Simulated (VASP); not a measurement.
Level of theory: revPBE GGA, VASP's PBE PAW potentials (set 64) (plane waves; VASP).

Input for VASP

File POSCAR:
```
EuS
1
    0.0000000000     2.9667452620     2.9667452620
    2.9667452620    -0.0000000000     2.9667452620
    2.9667452620     2.9667452620     0.0000000000
Eu S
1 1
Direct
  0.0000000000   0.0000000000   0.0000000000
  0.5000000000   0.5000000000   0.5000000000
```

INCAR:
```
SYSTEM = EuS
PREC = Accurate; ENCUT = 520; LREAL = .False.
LASPH = .True.; ICHARG = 11
EDIFF = 1E-7; NELM = 100; ALGO = Normal
LMAXMIX = 6
ISMEAR = 0; SIGMA = 0.05
GGA = RE
LWAVE = .False.; LCHARG = .False.; LORBIT = 11
```

### KPOINTS
```
k-points along high-symmetry lines
15
Line-mode
Reciprocal
  0.000000   0.000000   0.000000 ! GAMMA
  0.500000   0.000000   0.500000 ! X

  0.500000   0.000000   0.500000 ! X
  0.625000   0.250000   0.625000 ! U

  0.375000   0.375000   0.750000 ! K
  0.000000   0.000000   0.000000 ! GAMMA

  0.000000   0.000000   0.000000 ! GAMMA
  0.500000   0.500000   0.500000 ! L

  0.500000   0.500000   0.500000 ! L
  0.500000   0.250000   0.750000 ! W

  0.500000   0.250000   0.750000 ! W
  0.500000   0.000000   0.500000 ! X
```

POTCAR, in this order: Eu_2 S (PBE.64 set). Program: vasp_std. Read from the step before: CHGCAR.

Output

### OUTCAR
```
 ion  position               nearest neighbor table
   1  0.000  0.000  0.000-   2 2.97   2 2.97   2 2.97   2 2.97   2 2.97   2 2.97
   2  0.500  0.500  0.500-   1 2.97   1 2.97   1 2.97   1 2.97   1 2.97   1 2.97
  LATTYP: Found a face centered cubic cell.
 ALAT       =     5.9334905240
 Subroutine PRICEL returns:
 Original cell was already a primitive cell.
 Subroutine GETGRP returns: Found 48 space group operations
The static configuration has the point symmetry O_h .
The dynamic configuration has the point symmetry O_h .
 Subroutine INISYM returns: Found 48 space group operations
   k-points           NKPTS =     90   k-points in BZ     NKDIM =     90   number of bands    NBANDS=     11
   number of dos      NEDOS =    301   number of ions     NIONS =      2
   total plane-waves  NPLWV =  32768
   dimension x,y,z NGX =    32 NGY =   32 NGZ =   32
   dimension x,y,z NGXF=    64 NGYF=   64 NGZF=   64
   ions per type =               1   1
   PREC   = accura    normal or accurate (medium, high low for compatibility)
   ISTART =      0    job   : 0-new  1-cont  2-samecut
   ICHARG =     11    charge: 1-file 2-atom 10-const
   ISPIN  =      1    spin polarized calculation?
   LNONCOLLINEAR =      F non collinear calculations
   LSORBIT =      F    spin-orbit coupling
   INIWAV =      1    electr: 0-lowe 1-rand  2-diag
   ENCUT  =  520.0 eV  38.22 Ry    6.18 a.u.   7.80  7.80  7.80*2*pi/ulx,y,z
...
```

OSZICAR:
```
       N       E                     dE             d eps       ncg     rms          rms(c)
DAV:   1     0.707069839807E+02    0.70707E+02   -0.59598E+03  2020   0.111E+03
DAV:   2    -0.181950130280E+01   -0.72526E+02   -0.69072E+02  2897   0.290E+02
DAV:   3    -0.857880355063E+01   -0.67593E+01   -0.60677E+01  3196   0.643E+01
DAV:   4    -0.873230039405E+01   -0.15350E+00   -0.15289E+00  3135   0.789E+00
DAV:   5    -0.873494965231E+01   -0.26493E-02   -0.26352E-02  3312   0.103E+00
DAV:   6    -0.873500503944E+01   -0.55387E-04   -0.55291E-04  2977   0.108E-01
DAV:   7    -0.873500575391E+01   -0.71446E-06   -0.71440E-06  3401   0.167E-02
DAV:   8    -0.873500575774E+01   -0.38369E-08   -0.38267E-08  2612   0.117E-03
   1 F= -.87350058E+01 E0= -.87350058E+01  d E =-.121037E-14
```

File OUTCAR:
```
 val. band max:        1.8431006910   @ k =   0.0000   0.0000   0.0000

 cond. band min:       4.0214005084   @ k =   0.5000   0.0000   0.5000



 k-point     1 :       0.0000    0.0000    0.0000
  band No.  band energies     occupation
      1     -14.3074      2.00000
      2     -14.3074      2.00000
      3     -14.3074      2.00000
      4      -9.1244      2.00000
      5       1.8431      2.00000
      6       1.8431      2.00000
      7       1.8431      2.00000
      8       5.7541      0.00000
      9       6.0084      0.00000
     10       6.0084      0.00000
     11       6.0084      0.00000

 k-point     2 :       0.0357    0.0000    0.0357
  band No.  band energies     occupation
      1     -14.3140      2.00000
      2     -14.3089      2.00000
      3     -14.3089      2.00000
      4      -9.1087      2.00000
      5       1.7362      2.00000
      6       1.8291      2.00000
      7       1.8291      2.00000
      8       5.8319      0.00000
      9       5.9676      0.00000
     10       6.0640      0.00000
     11       6.0642      0.00000

 k-point     3 :       0.0714    0.0000    0.0714
  band No.  band energies     occupation
      1     -14.3328      2.00000
      2     -14.3132      2.00000
      3     -14.3132      2.00000
      4      -9.0635      2.00000
      5       1.4624      2.00000
      6       1.7900      2.00000
      7       1.7900      2.00000
      8       5.8522      0.00000
      9       6.0033      0.00000
     10       6.2270      0.00000
     11       6.2270      0.00000

 k-point     4 :       0.1071    0.0000    0.1071
  band No.  band energies     occupation
      1     -14.3615      2.00000
      2     -14.3201      2.00000
      3     -14.3201      2.00000
      4      -8.9956      2.00000
      5       1.1123      2.00000
      6       1.7337      2.00000
      7       1.7337      2.00000
      8       5.6801      0.00000
      9       6.1886      0.00000
     10       6.4870      0.00000
...
```

The 4f electrons are frozen in the core of the lanthanide potential, so 4f levels, which can set the real gap, and their magnetism are missing. The density is held fixed in this step, so its total energy and stress have no physical meaning.

The compound is EuS in the rock salt structure. It was relaxed first.
